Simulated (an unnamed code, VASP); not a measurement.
# GaAs in two plane-wave programs, part 2 of 2

Aim: how closely do two programs agree when they are given the same cell, functional and k mesh? The cell is taken from a series of runs on this material, whose earlier steps may have relaxed, scaled, displaced or heated it; both programs get it as it stands.

VASP 6.6.1 and the unnamed code.

So far: The starting structure; VASP: relaxation of cell and atoms, r2SCAN, pair 1; the unnamed code: relaxation of cell and atoms, r2SCAN, pair 1; Comparison.

### Step 5. VASP: relaxation of cell and atoms, r2SCAN, pair 2

Level of this step: r2SCAN; plane waves and PAW (As, Ga_d) (VASP).

The relaxed volume is the usual yardstick between codes: in a stiff, nearly cubic crystal its relative difference is about their pressure difference at one cell divided by the bulk modulus. This pair takes another cell of the material, with 4 atoms against 2 for the pair before.

File INCAR:

```
SYSTEM = GaAs
PREC = Accurate
ENCUT = 550
EDIFF = 1E-07
NELM = 120
ISMEAR = -1
SIGMA = 0.02
LREAL = .FALSE.
ALGO = Normal
METAGGA = R2SCAN
LASPH = .TRUE.
NBANDS = 24
LORBIT = 11
LWAVE = .FALSE.
LCHARG = .FALSE.
ISIF = 3
IBRION = 2
NSW = 80
EDIFFG = -0.005
GGA_COMPAT = .FALSE.
NELMIN = 4
EFERMI = MIDGAP
LMIXTAU = .TRUE.
KPAR = 2
```

File POSCAR:

```
GaAs
1.0
    4.0000000000      0.0000000000      0.0000000000
   -2.0000000000      3.4641016200      0.0000000000
    0.0000000000      0.0000000000      6.5400000000
As Ga
2 2
Direct
    0.3333333300      0.6666666700      0.3750000000
    0.6666666700      0.3333333300      0.8750000000
    0.3333333300      0.6666666700      0.0000000000
    0.6666666700      0.3333333300      0.5000000000
```

File KPOINTS:

```
Automatic mesh
0
Gamma
9 9 5
0 0 0
```

PAW data sets: As and Ga_d (PBE family, release 64).

On the command line:

```
$ mpirun -np 2 vasp_std
```

Numbers of over 12 decimals in the logs are rounded to 6 here.

What it wrote:

```text
[banner, memory and clock lines left out]
running    2 mpi-ranks, on    1 nodes
[...]
[... a notice as in an earlier step ...]

 LDA part: xc-table for (None), standard interpolation
 POSCAR, INCAR and KPOINTS ok, starting setup
[...]
entering main loop
       N       E                     dE             d eps       ncg     rms          rms(c)
DAV:   1     0.212370018131E+03    0.21237E+03   -0.18484E+04  1728   0.226E+03
DAV:   2    -0.293624687913E+02   -0.24173E+03   -0.23526E+03  1848   0.490E+02
DAV:   3    -0.574651320647E+02   -0.28103E+02   -0.27822E+02  2176   0.128E+02
DAV:   4    -0.582097988848E+02   -0.74467E+00   -0.74417E+00  1936   0.231E+01
[...]
DAV:  22    -0.540618588149E+02    0.50491E-06   -0.15107E-06  1960   0.107E-02    0.678E-04
DAV:  23    -0.540618590562E+02   -0.24125E-06   -0.23311E-07  1512   0.444E-03    0.490E-04
DAV:  24    -0.540618589594E+02    0.96772E-07   -0.41889E-08  1032   0.144E-03
   1 F= -.54061859E+02 E0= -.54061859E+02  d E =-.540619E+02
[... from here on, the cycles between the ionic steps are left out ...]
   2 F= -.54063842E+02 E0= -.54063842E+02  d E =-.198291E-02
   3 F= -.54064013E+02 E0= -.54064013E+02  d E =-.215414E-02
   4 F= -.54064012E+02 E0= -.54064012E+02  d E =-.215314E-02
   5 F= -.54064404E+02 E0= -.54064404E+02  d E =-.391652E-03
   6 F= -.54064465E+02 E0= -.54064465E+02  d E =-.453226E-03
[...]
reached required accuracy - stopping structural energy minimisation
```

Parts of OUTCAR (step 5):

```text
  Total       -0.0077775     -0.0077775     -0.0068171      0.0000000      0.0000000      0.0000000
  in kB       -0.1367670     -0.1367670     -0.1198796      0.0000000      0.0000000      0.0000000
  external PRESSURE =      -0.1311379 kB  Pullay stress =       0.0000000 kB

 POSITION                                       TOTAL-FORCE (eV/Angst)
 -----------------------------------------------------------------------------------
     -0.00000      2.30681      2.46778        -0.000000      0.000000     -0.004794
      1.99776      1.15341      5.76281        -0.000000      0.000000     -0.004794
     -0.00000      2.30681      0.00350         0.000000     -0.000000      0.004794
      1.99776      1.15341      3.29854         0.000000     -0.000000      0.004794
 -----------------------------------------------------------------------------------
    total drift:                                0.000002     -0.000000     -0.002045

  FREE ENERGIE OF THE ION-ELECTRON SYSTEM (eV)
  ---------------------------------------------------
  free  energy   TOTEN  =       -54.0644653261 eV

  energy  without entropy=      -54.0644653261  energy(sigma->0) =      -54.06446533

[... 1 part as in an earlier step ...]

[... 3 further parts left out ...]
[key lines of the parts left out:]
E-fermi :   4.1689
```

### Step 6. The unnamed code: relaxation of cell and atoms, r2SCAN, pair 2

The same cell, functional, mesh and smearing now go to the unnamed code.

The cell is taken from a series of runs on this material, whose earlier steps may have relaxed, scaled, displaced or heated it; both programs get it as it stands.

File input.yaml:

```yaml
crystal:
  lattice:
    - [4.0, 0.0, 0.0]
    - [-2.0, 3.46410162, 0.0]
    - [0.0, 0.0, 6.54]
  atoms:
    - { symbol: As, position: [0.33333333, 0.66666667, 0.375] }
    - { symbol: As, position: [0.66666667, 0.33333333, 0.875] }
    - { symbol: Ga, position: [0.33333333, 0.66666667, 0.0] }
    - { symbol: Ga, position: [0.66666667, 0.33333333, 0.5] }
kpoints:
  mp_grid: { grid: [9, 9, 5] }
scf:
  occupations: { method: fermi_dirac, width: 0.02 }
hamiltonian:
  xc: r2scan
  pseudopotentials: { kind: paw, paw: { folder: soft_1 } }
basis:
  ecutwfc: 600
output:
  forces: true
  stress: true
relax:
  f_tol: 0.005
  max_steps: 70
  cell: { stress_tol: 0.02, p_target: 0 }
```

On the command line:

```
$ dft run input.yaml --threads 4 --pin off --max-ram 10240MiB --backend cpu --events-out ev --progress --plain --runs-dir out
```

What it wrote:

```text
[...]
Crystal: 4 atoms, lattice volume = 90.621 Å³
Basis set: ecut = 600 eV, 3009 PW (Γ), exchange–correlation on 128×128×216 points (64 copies of the dense FFT grid, shifted against one another)
Bands: 34, of which v1, the nominal top of the filled ones, is band 28 counted from 1 (27 counted from 0)
Symmetry: 12 space group operations
[...]
--- Relaxed structure (5 steps of the walk, 5 accepted, 1 SCFs on fresh bases) ---
[...]
cell:  # Å, volume = 90.9343 Å³
    - [3.992936, 0.0, 0]
    - [-1.996468, 3.457984, 0]
    - [0, 0, 6.585858]
  atoms:
    - { symbol: As, position: [0.333333, 0.666667, 0.374428] }
    - { symbol: As, position: [0.666667, 0.333333, 0.874428] }
    - { symbol: Ga, position: [0.333333, 0.666667, 0.00057226] }
    - { symbol: Ga, position: [0.666667, 0.333333, 0.500572] }
[key lines of the parts left out:]
SCF converged after 5 iterations
Free energy (F): -17311.501858 eV
Fermi energy:    8.185513 eV
P = ⅓ Tr σ = -0.0011 GPa (-0.011 kbar)
```

Together with a second run for the bands and any earlier pass of the relaxation (not shown), it took 53 s on 4 threads of Arm Neoverse V1, shared host.

### Step 7. Comparison

What differs besides the data sets and the points named for the pairs above, as far as they apply: the data sets hold 56 valence electrons in the unnamed code (on its PAW soft_1 files) and 36 in VASP. Total energies have different zeros and are not compared.

Both answers:

```csv
quantity,unnamed code,VASP,difference
volume (Å³),90.93,91.11,-0.19 %
"edge a after relaxation, in the typed setting (Å)",3.993,3.995,-0.07 %
"edge c after relaxation, in the typed setting (Å)",6.586,6.590,-0.06 %
```

### Step 8. Summary of results

| Quantity | Value |
| --- | --- |
| difference in volume (relaxation of cell and atoms, r2SCAN, pair 1) | -0.15 % |
| difference in volume (relaxation of cell and atoms, r2SCAN, pair 2) | -0.19 % |

**Reading.** The difference in volume is -0.19 % (relaxation of cell and atoms, r2SCAN, pair 2), within the 1.2 % picked in this series as the mark of a large difference, as far as the stopping tolerances let one tell. The data sets hold unlike numbers of valence electrons (28 in the unnamed code and 18 in VASP and 56 in the unnamed code and 36 in VASP), so part of the differences may come from the potentials. How closely two codes agree says nothing of how well the functional describes the real material.

[Lines on the potential files, build, host, timing and source positions are cut from VASP's logs without a mark.]

[Logs are printed without paths, hosts, clocks, repeated set-up lines and the standing remarks that a program may print on its own settings, such as how far it seeks lower states.]

[Hosts, paths, dates, database ids (printed as entryN), source tags and the programs' standing remarks are cut or masked in the printed files.]

[VASP runs that did not converge can be left out without a line of their own.]
